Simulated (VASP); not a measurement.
Calculation: LDA (Ceperley-Alder, Perdew-Zunger), VASP's LDA PAW potentials (set 64) (plane waves; VASP 6.6.1).

VASP ran on this input.

**POSCAR**
```
TiN
1
    0.0000000000     2.0674809706     2.0674809706
    2.0674809706     0.0000000000     2.0674809706
    2.0674809706     2.0674809706     0.0000000000
Ti N
1 1
Direct
  0.0000000000   0.0000000000   0.0000000000
  0.5000000000   0.5000000000   0.5000000000
```

INCAR:
```
SYSTEM = TiN
PREC = Accurate
ENCUT = 620
EDIFF = 1E-6
NELM = 100
ALGO = Normal
LREAL = .FALSE.
LASPH = .TRUE.
ISMEAR = 1
SIGMA = 0.1
LMAXMIX = 4
LWAVE = .FALSE.
LCHARG = .FALSE.
IBRION = 2
ISIF = 3
NSW = 40
EDIFFG = -0.02
PSTRESS = 100
```

File KPOINTS:
```
Automatic mesh
0
Gamma
15 15 15
0 0 0
```

POTCAR, in this order: Ti_sv N (LDA.64 set). Program: vasp_std.

Output

OSZICAR:
```
       N       E                     dE             d eps       ncg     rms          rms(c)
DAV:   1     0.152093095487E+03    0.15209E+03   -0.10042E+04  2896   0.192E+03
DAV:   2    -0.135713718215E+02   -0.16566E+03   -0.15906E+03  3012   0.446E+02
DAV:   3    -0.259928830725E+02   -0.12422E+02   -0.12047E+02  3500   0.118E+02
DAV:   4    -0.266569972577E+02   -0.66411E+00   -0.64498E+00  3988   0.252E+01
DAV:   5    -0.266780374995E+02   -0.21040E-01   -0.21034E-01  3716   0.382E+00    0.200E+01
DAV:   6    -0.219645888601E+02    0.47134E+01   -0.30017E+01  3420   0.732E+01    0.704E+00
DAV:   7    -0.216883632519E+02    0.27623E+00   -0.29874E+00  3352   0.231E+01    0.554E+00
DAV:   8    -0.217220588227E+02   -0.33696E-01   -0.80989E-01  3068   0.129E+01    0.365E+00
DAV:   9    -0.216595550460E+02    0.62504E-01   -0.16272E-01  3092   0.650E+00    0.101E+00
DAV:  10    -0.216581706935E+02    0.13844E-02   -0.69267E-02  3060   0.415E+00    0.699E-01
DAV:  11    -0.216557166491E+02    0.24540E-02   -0.10795E-02  3040   0.171E+00    0.103E-01
DAV:  12    -0.216556717228E+02    0.44926E-04   -0.80832E-04  4424   0.409E-01    0.367E-02
DAV:  13    -0.216556656478E+02    0.60750E-05   -0.84871E-05  3436   0.125E-01    0.594E-03
DAV:  14    -0.216556658203E+02   -0.17247E-06   -0.23805E-06  2896   0.188E-02
   1 F= -.20552492E+02 E0= -.20552576E+02  d E =-.205525E+02
```

File OUTCAR:
```
------------------------ aborting loop because EDIFF is reached ----------------------------------------
  FORCE on cell =-STRESS in cart. coord.  units (eV):
  Direction    XX          YY          ZZ          XY          YZ          ZX
  --------------------------------------------------------------------------------------
  Total        1.0940735      1.0940735      1.0940735      0.0000000      0.0000000     -0.0000000
  in kB       99.1750693     99.1750693     99.1750693      0.0000000      0.0000000     -0.0000000
  external PRESSURE =      -0.8249307 kB  Pullay stress =     100.0000000 kB
  volume of cell :       17.67
      direct lattice vectors                 reciprocal lattice vectors
     0.000000000  2.067480971  2.067480971    -0.241840194  0.241840194  0.241840194
     2.067480971  0.000000000  2.067480971     0.241840194 -0.241840194  0.241840194
     2.067480971  2.067480971  0.000000000     0.241840194  0.241840194 -0.241840194
 POSITION                                       TOTAL-FORCE (eV/Angst)
 -----------------------------------------------------------------------------------
      0.00000      0.00000      0.00000        -0.000000      0.000000      0.000000
      2.06748      2.06748      2.06748         0.000000     -0.000000     -0.000000
 -----------------------------------------------------------------------------------
    total drift:                                0.000000     -0.000000     -0.000000
  FREE ENERGIE OF THE ION-ELECTRON SYSTEM (eV)
  ---------------------------------------------------
  free  energy   TOTEN  =       -21.6556658203 eV

  energy  without entropy=      -21.6559191736  energy(sigma->0) =      -21.65575027
  enthalpy is  TOTEN    =       -20.5524919260 eV   P V=        1.1031738943

 reached required accuracy - stopping structural energy minimisation
```
(Selected blocks of OUTCAR.)

The compound is TiN in the rock salt structure. It was relaxed first under an external pressure of 10 GPa. The electron count is odd and the run is not spin-polarised, which forces a metal.
